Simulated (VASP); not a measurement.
# Tl3Ga3W (P4/mmm) in VASP: single point with PBE

Aim: the single point of Tl3Ga3W with PBE.

All numbers are computed with VASP 6.6.1; they aren't measurements. Logs are shortened: lines on timing, memory, paths and dates and some standing lists are left out, and cuts for length are marked.

### Step 1. The cell of the first run

Symmetry: P4/mmm, No. 123, tetragonal system. The conventional cell has a = 3.984 Å, b = 3.984 Å, c = 10.467 Å, α = 90.00°, β = 90.00°, γ = 90.00°. Tl (site symmetry 4/mmm) is surrounded by 6 Ga at 2.69 to 2.82 Å. Tl (site symmetry 4mm) has 1 Tl at 2.96 Å and 4 Ga at 3.01 Å and 4 W at 3.18 Å as nearest neighbours. Around Ga (site symmetry 4mm) lie 1 W at 2.55 Å and 1 Tl at 2.69 Å. Ga (site symmetry 4/mmm) is surrounded by 4 Tl at 2.82 Å. W (site symmetry 4/mmm) is surrounded by 2 Ga at 2.55 Å.

The cell was built by a generator and needn't be a form met in nature.

### Step 2. Single point, PBE (species swapped into the Ca3BN3 type (P4/mmm, No. 123))

File INCAR:

```
ALGO     = Fast           # electronic algorithm
EDIFF    = 1E-6           # SCF threshold, eV
ENCUT    = 520            # plane-wave cutoff, eV
GGA      = PE             # functional
ISIF     = 2              # what is computed and relaxed
ISMEAR   = 0              # smearing method
LASPH    = T              # aspherical terms in the spheres
LCHARG   = F              # write CHGCAR
LREAL    = F              # projectors in reciprocal space
LWAVE    = F              # write WAVECAR
NBANDS   = 55             # bands
NELM     = 100            # most SCF steps
PREC     = Accurate       # precision mode
SIGMA    = 0.1            # smearing width, eV
```

File KPOINTS:

```
k-points
0
Gamma
  10 10 4
```

File POSCAR:

```
Tl3Ga3W
1.0
    3.9837842558      0.0000000000      0.0000000000
    0.0000000000      3.9837842558      0.0000000000
    0.0000000000      0.0000000000     10.4668589089
Tl Ga W
3 3 1
Direct
    0.0000000000      0.0000000000      0.0000000000
    0.5000000000      0.5000000000      0.6413047384
    0.5000000000      0.5000000000      0.3586952616
    0.0000000000      0.0000000000      0.7431691071
    0.0000000000      0.0000000000      0.2568308929
    0.5000000000      0.5000000000      0.0000000000
    0.0000000000      0.0000000000      0.5000000000
```

Potentials or basis: VASP PAW PBE potentials, release 64 (Tl_d, Ga_d, W_sv).

Command:

```bash
$ cat potpaw_PBE.64/Tl_d/POTCAR potpaw_PBE.64/Ga_d/POTCAR potpaw_PBE.64/W_sv/POTCAR > POTCAR
$ mpirun -np 1 vasp_std > vasp.out
```

OUTCAR:

```text
EDIFF = 1E-6
   ENCUT = 520
   GGA = PE
   ISIF = 2
   ISMEAR = 0
   LASPH = T
   LREAL = F
   NELM = 100
   PREC = Accurate

 ion  position               nearest neighbor table
   1  0.000  0.000  0.000-   4 2.69   5 2.69   6 2.82   6 2.82   6 2.82   6 2.82
   2  0.500  0.500  0.641-   3 2.96   4 3.01   4 3.01   4 3.01   4 3.01   7 3.18   7 3.18   7 3.18
                             7 3.18
   3  0.500  0.500  0.359-   2 2.96   5 3.01   5 3.01   5 3.01   5 3.01   7 3.18   7 3.18   7 3.18
                             7 3.18
   4  0.000  0.000  0.743-   7 2.55   1 2.69   2 3.01   2 3.01   2 3.01   2 3.01
   5  0.000  0.000  0.257-   7 2.55   1 2.69   3 3.01   3 3.01   3 3.01   3 3.01
   6  0.500  0.500  0.000-   1 2.82   1 2.82   1 2.82   1 2.82
   7  0.000  0.000  0.500-   4 2.55   5 2.55   2 3.18   3 3.18   2 3.18   3 3.18   2 3.18   3 3.18
                             2 3.18   3 3.18

  LATTYP: Found a simple tetragonal cell.
 ALAT       =     3.9837842558
 C/A-ratio  =     2.6273659006

  Lattice vectors:

 A1 = (   3.9837842558,   0.0000000000,   0.0000000000)
 A2 = (   0.0000000000,   3.9837842558,   0.0000000000)
 A3 = (   0.0000000000,   0.0000000000,  10.4668589089)

Analysis of symmetry for initial positions (statically):
=====================================================================
 Subroutine PRICEL returns:
 Original cell was already a primitive cell.

 Routine SETGRP: Setting up the symmetry group for a
 simple tetragonal supercell.

 Subroutine GETGRP returns: Found 16 space group operations
 (whereof 16 operations were pure point group operations)
 out of a pool of 16 trial point group operations.

The static configuration has the point symmetry D_4h.

Analysis of symmetry for dynamics (positions and initial velocities):
=====================================================================
 Subroutine PRICEL returns:
 Original cell was already a primitive cell.

 Routine SETGRP: Setting up the symmetry group for a
 simple tetragonal supercell.

 Subroutine GETGRP returns: Found 16 space group operations
 (whereof 16 operations were pure point group operations)
 out of a pool of 16 trial point group operations.

The dynamic configuration has the point symmetry D_4h.

 Subroutine INISYM returns: Found 16 space group operations
 (whereof 16 operations are pure point group operations),
 and found     1 'primitive' translations

----------------------------------------------------------------------------------------

                                     Primitive cell

  volume of cell :     166.1147

  direct lattice vectors                    reciprocal lattice vectors
     3.983784256  0.000000000  0.000000000     0.251017609  0.000000000  0.000000000
     0.000000000  3.983784256  0.000000000     0.000000000  0.251017609  0.000000000
     0.000000000  0.000000000 10.466858909     0.000000000  0.000000000  0.095539646

  length of vectors
     3.983784256  3.983784256 10.466858909     0.251017609  0.251017609  0.095539646

  position of ions in fractional coordinates (direct lattice)
     0.000000000  0.000000000  0.000000000
     0.500000000  0.500000000  0.641304738
     0.500000000  0.500000000  0.358695262
     0.000000000  0.000000000  0.743169107
     0.000000000  0.000000000  0.256830893
     0.500000000  0.500000000  0.000000000
     0.000000000  0.000000000  0.500000000

  ion indices of the primitive-cell ions
   primitive index   ion index
                 1           1
                 2           2
                 3           3
                 4           4
                 5           5
                 6           6
                 7           7

----------------------------------------------------------------------------------------

 KPOINTS: k-points

Automatic generation of k-mesh.
 Grid dimensions read from file:
 generate k-points for:   10   10    4

 Generating k-lattice:

  Cartesian coordinates                     Fractional coordinates (reciprocal lattice)
     0.025101761  0.000000000  0.000000000     0.100000000  0.000000000  0.000000000
     0.000000000  0.025101761  0.000000000     0.000000000  0.100000000  0.000000000
     0.000000000  0.000000000  0.023884912     0.000000000  0.000000000  0.250000000

  Length of vectors
     0.025101761  0.025101761  0.023884912

  Shift w.r.t. Gamma in fractional coordinates (k-lattice)
     0.000000000  0.000000000  0.000000000

 Subroutine IBZKPT returns following result:
 ===========================================

 Found     63 irreducible k-points:

 Following reciprocal coordinates:
            Coordinates               Weight
  0.000000  0.000000  0.000000      1.000000
  0.100000  0.000000  0.000000      4.000000
  0.200000  0.000000  0.000000      4.000000
  0.300000  0.000000  0.000000      4.000000
  0.400000  0.000000  0.000000      4.000000
  0.500000  0.000000  0.000000      2.000000
[... 16 lines left out ...]
  0.100000  0.000000  0.250000      8.000000
  0.200000  0.000000  0.250000      8.000000
 [... further k-points ...]
   k-points           NKPTS =     63   k-points in BZ     NKDIM =     63   number of bands    NBANDS=     55
   number of dos      NEDOS =    301   number of ions     NIONS =      7
   total plane-waves  NPLWV =  72000
   dimension x,y,z NGX =    30 NGY =   30 NGZ =   80
   dimension x,y,z NGXF=    60 NGYF=   60 NGZF=  160
   ions per type =               3   3   1
   NGX,Y,Z   is equivalent  to a cutoff of  12.52, 12.52, 12.71 a.u.
   NGXF,Y,Z  is equivalent  to a cutoff of  25.04, 25.04, 25.41 a.u.
 SYSTEM =  unknown system
   PREC   = accura    normal or accurate (medium, high low for compatibility)
   ISTART =      0    job   : 0-new  1-cont  2-samecut
   ICHARG =      2    charge: 1-file 2-atom 10-const
   ISPIN  =      1    spin polarized calculation?
   LNONCOLLINEAR =      F non collinear calculations
   LSORBIT =      F    spin-orbit coupling
   LASPH  =      T    aspherical Exc in radial PAW
   ENCUT  =  520.0 eV  38.22 Ry    6.18 a.u.   7.41  7.41 19.46*2*pi/ulx,y,z
   NELM   =    100;   NELMIN=  2; NELMDL= -5     # of ELM steps
   EDIFF  = 0.1E-05   stopping-criterion for ELM
   LREAL  =      F    real-space projection
   EDIFFG = 0.1E-04   stopping-criterion for IOM
   NSW    =      0    number of steps for IOM
   IBRION =     -1    ionic relax: 0-MD 1-quasi-New 2-CG
   NFREE  =      0    steps in history (QN), initial steepest desc. (CG)
   ISIF   =      2    stress and relaxation
   ISYM   =      2    0-nonsym 1-usesym 2-fastsym
   POTIM  = 0.5000    time-step for ionic-motion
   TEBEG  =    0.0;   TEEND  =   0.0 temperature during run
   PSTRESS=    0.0 pullay stress
   NELECT =      92.0000    total number of electrons
   NUPDOWN=      -1.0000    fix difference up-down
   EMIN   =  10.00;   EMAX   =-10.00  energy-range for DOS
   EFERMI =   0.00;   METHOD = LEGACY
   ISMEAR =     0;   SIGMA  =   0.10  broadening in eV -4-tet -1-fermi 0-gaus
   EFERMI_NEDOS =   21; number of points for ismear=-14 and -15
   IALGO  =     68    algorithm
   IMIX   =      4    mixing-type and parameters
     AMIX     =   0.40;   BMIX     =  1.00
     AMIX_MAG =   1.60;   BMIX_MAG =  1.00
  volume/ion in A,a.u.               =      23.73       160.14
  Fermi-wavevector in a.u.,A,eV,Ry     =   1.344419  2.540584 24.592035  1.807464
  Thomas-Fermi vector in A             =   2.472415
   LORBIT       =      0    0 simple, 1 ext, 2 COOP (PROOUT), +10 PAW based schemes
   GGA     = PE    functional components
   LHFCALC =     F    Hartree Fock is set to
   AEXX    =    0.0000 exact exchange contribution
   IVDW    =     0    specifies the selected vdW correction
   LEPSILON=     F    determine dielectric tensor
   LRPA    =     F    only Hartree local field effects (RPA)
 non-spin polarized calculation
 RMM-DIIS sequential band-by-band and
 Gauss-broadening in eV      SIGMA  =   0.10
  energy-cutoff  :      520.00
  volume of cell :      166.11
 maximum number of plane-waves:      4543
 NGX is ok and might be reduce to    30
   NGX = 15   NGY = 15   NGZ = 39

 number of electron      92.0000000 magnetization

 Free energy of the ion-electron system (eV)
  ---------------------------------------------------
  ext. energy  EPLUGINS =         0.00000000
  ---------------------------------------------------
  free energy    TOTEN  =       -23.81090894 eV

  energy without entropy =      -23.79082073  energy(sigma->0) =      -23.80086483

 E-fermi :   6.0985     XC(G=0): -10.5571

 val. band max:        6.0850462715   @ k =   0.1000   0.1000   0.2500
 cond. band min:       6.1247397900   @ k =   0.4000   0.2000   0.0000
 fundamental gap:      0.0396935185
 Fermi energy:         6.0985000926

 k-point     1 :       0.0000    0.0000    0.0000
  band No.  band energies     occupation
      1     -68.0493      2.00000
      2     -32.2268      2.00000
      3     -32.2268      2.00000
      4     -32.2201      2.00000
      5      -9.0826      2.00000
      6      -9.0521      2.00000
[... 47 lines left out ...]
     54      10.1684      0.00000
     55      10.5228      0.00000

 k-point     2 :       0.1000    0.0000    0.0000
  band No.  band energies     occupation
      1     -68.0493      2.00000
      2     -32.2281      2.00000
      3     -32.2267      2.00000
      4     -32.2200      2.00000
      5      -9.0762      2.00000
      6      -9.0487      2.00000
[... 47 lines left out ...]
     54       9.9581      0.00000
     55      10.8153      0.00000

 k-point     3 :       0.2000    0.0000    0.0000
  band No.  band energies     occupation
      1     -68.0492      2.00000
      2     -32.2317      2.00000
      3     -32.2264      2.00000
      4     -32.2196      2.00000
      5      -9.0592      2.00000
      6      -9.0402      2.00000
[... 1152 lines left out ...]
 k-point    23 :       0.1000    0.0000    0.2500
  band No.  band energies     occupation
      1     -68.0493      2.00000
      2     -32.2281      2.00000
      3     -32.2267      2.00000
      4     -32.2200      2.00000
      5      -9.0762      2.00000
      6      -9.0487      2.00000
[... 47 lines left out ...]
     54       9.7132      0.00000
     55      10.3194      0.00000

 k-point    24 :       0.2000    0.0000    0.2500
  band No.  band energies     occupation
      1     -68.0492      2.00000
      2     -32.2317      2.00000
      3     -32.2264      2.00000
      4     -32.2196      2.00000
      5      -9.0592      2.00000
      6      -9.0402      2.00000
[... 47 lines left out ...]
     54       9.8383      0.00000
     55      10.0694      0.00000

 [... further k-points ...]

------------------------ aborting loop because EDIFF is reached ----------------------------------------

  FORCE on cell =-STRESS in cart. coord.  units (eV):
  Direction    XX          YY          ZZ          XY          YZ          ZX
  --------------------------------------------------------------------------------------
  -------------------------------------------------------------------------------------
  Total        0.0192732      0.0192732      0.1117003      0.0000000      0.0000000      0.0000000
  in kB        0.1858903      0.1858903      1.0773501      0.0000000      0.0000000      0.0000000
  external PRESSURE =       0.4830435 kB  Pullay stress =       0.0000000 kB

 VOLUME and BASIS-vectors are now :
 -----------------------------------------------------------------------------
  energy-cutoff  :      520.00
  volume of cell :      166.11
      direct lattice vectors                 reciprocal lattice vectors
     3.983784256  0.000000000  0.000000000     0.251017609  0.000000000  0.000000000
     0.000000000  3.983784256  0.000000000     0.000000000  0.251017609  0.000000000
     0.000000000  0.000000000 10.466858909     0.000000000  0.000000000  0.095539646

 POSITION                                       TOTAL-FORCE (eV/Angst)
 -----------------------------------------------------------------------------------
      0.00000      0.00000      0.00000         0.000000     -0.000000      0.000000
      1.99189      1.99189      6.71245        -0.000000     -0.000000      0.004176
      1.99189      1.99189      3.75441         0.000000      0.000000     -0.004176
      0.00000      0.00000      7.77865         0.000000      0.000000      0.007965
      0.00000      0.00000      2.68821         0.000000      0.000000     -0.007965
      1.99189      1.99189      0.00000         0.000000     -0.000000      0.000000
      0.00000      0.00000      5.23343         0.000000     -0.000000      0.000000
 -----------------------------------------------------------------------------------
    total drift:                                0.000000      0.000000      0.000000

  FREE ENERGIE OF THE ION-ELECTRON SYSTEM (eV)
  ---------------------------------------------------
  free  energy   TOTEN  =       -23.8109089360 eV

  energy  without entropy=      -23.7908207270  energy(sigma->0) =      -23.80086483
```

Wall time 4.7 min (1 thread of Intel Xeon 6975P-C (Granite Rapids), shared host); peak memory 0.6 GiB.

Results:

```
Free energy            : -23.8109 eV
Pressure               : 0.0 GPa
Largest force          : 0.008 eV/Å
Band gap on the k mesh : none (metal or under the smearing width)
```

Forces on the atoms (eV/Å):
```
Tl   0.000  0.000  0.000
Tl   0.000  0.000  0.004
Tl   0.000  0.000 -0.004
Ga   0.000  0.000  0.008
Ga   0.000  0.000 -0.008
Ga   0.000  0.000  0.000
W    0.000  0.000  0.000
```

Stress tensor (GPa, compression positive):
```
0.02 0.00 0.00
0.00 0.02 0.00
0.00 0.00 0.11
```

Levels at points of the mesh, in eV from the Fermi level:
| k point | band 42 | band 43 | band 44 | band 45 | band 46 | band 47 | band 48 | band 49 | band 50 | band 51 |
| --- | --- | --- | --- | --- | --- | --- | --- | --- | --- | --- |
| (0.00, 0.00, 0.00) | -1.07 | -1.06 | -0.73 | -0.09 | -0.09 | 0.26 | 0.47 | 1.29 | 1.29 | 2.05 |
| (0.50, 0.00, 0.00) | -1.28 | -0.88 | -0.80 | -0.46 | -0.13 | 0.30 | 1.01 | 1.66 | 2.59 | 3.66 |
| (0.50, 0.50, 0.00) | -3.44 | -3.09 | -3.09 | -2.16 | -2.16 | -0.04 | 0.30 | 0.99 | 1.15 | 1.35 |
| (0.00, 0.00, 0.50) | -1.20 | -1.06 | 0.31 | 0.37 | 0.38 | 0.38 | 0.47 | 0.67 | 0.67 | 2.03 |
| (0.50, 0.00, 0.50) | -1.79 | -1.65 | -0.80 | -0.14 | 0.32 | 0.98 | 1.94 | 2.64 | 2.84 | 2.99 |
| (0.50, 0.50, 0.50) | -3.15 | -2.81 | -2.81 | -2.42 | -2.42 | -1.80 | -0.75 | 1.14 | 1.21 | 1.93 |
